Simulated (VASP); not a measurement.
The cell holds one C (diamond) (100) slab, with vacuum along c, ions free to move until forces fall under 0.03 eV/Å, no reconstruction beyond this cell, dipole correction on.

Given:

```xyz
12
Lattice="2.5194 0.0000 0.0000 0.0000 2.5194 0.0000 0.0000 0.0000 25.6715" Properties=species:S:1:pos:R:3 pbc="T T T"
C      0.6298     1.2597     8.0093
C      0.6298     0.0000     8.8006
C      1.8895     0.0000     9.7247
C      1.8895     1.2597    10.6046
C      0.6298     1.2597    11.5000
C      0.6298     0.0000    12.3894
C      1.8895     0.0000    13.2822
C      1.8895     1.2597    14.1715
C      0.6298     1.2597    15.0670
C      0.6298     2.5194    15.9469
C      1.8895     0.0000    16.8709
C      1.8895     1.2597    17.6622
```

Method: r2SCAN meta-GGA, VASP's PBE PAW potentials (set 64) (plane waves; VASP 6.6.1). Numerical set-up: 450 eV cut-off, 11×11×1 Γ-centred mesh, first-order Methfessel-Paxton smearing of 0.10 eV, potentials C.

```yaml
surface_energy: 8.99 J/m²
work_function: 7.53 eV
band gap (on the k-mesh): none (metal, semimetal or under 0.01 eV)
```

The cell is a thin slab with vacuum, built from C (diamond): (100) face, held to the 1×1 cell and run with no magnetic moments set. Each surface atom keeps two dangling bonds here, so the values are those of a hypothetical face: the real clean surface pairs its atoms into dimers (2×1), which lowers its energy.
